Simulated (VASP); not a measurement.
```
GaN
1.0
    4.46339     0.00000     0.00000
    0.00000     3.15716     0.00000
    0.00000     0.00000     3.15716
Ga N
2 2
Cartesian
  0.00000   0.00000   0.00000
  2.23170   1.57858   1.57858
  1.11585   0.00000   1.57858
  3.34754   1.57858   0.00000
```

Method: LDA (Ceperley-Alder, Perdew-Zunger), VASP's LDA PAW potentials (set 64) (plane waves; VASP 6.6.1). Settings: 520 eV cut-off, 5×6×6 Γ-centred mesh, Gaussian smearing of 0.050 eV, potentials Ga_d N.

**Question.** What does the run give for the energy per atom (σ→0), band gap (on the k-mesh) and is the gap direct?

**Answer.** 
- band gap (on the k-mesh) = 1.93 eV, direct at Γ
- energy per atom (σ→0) = -6.971 eV/atom

The absolute energy has meaning only against runs of the same code, potentials and settings.

The compound is GaN in the zinc blende structure, a metastable form; wurtzite is the usual one. It was relaxed first. The start is the result of an earlier pass.
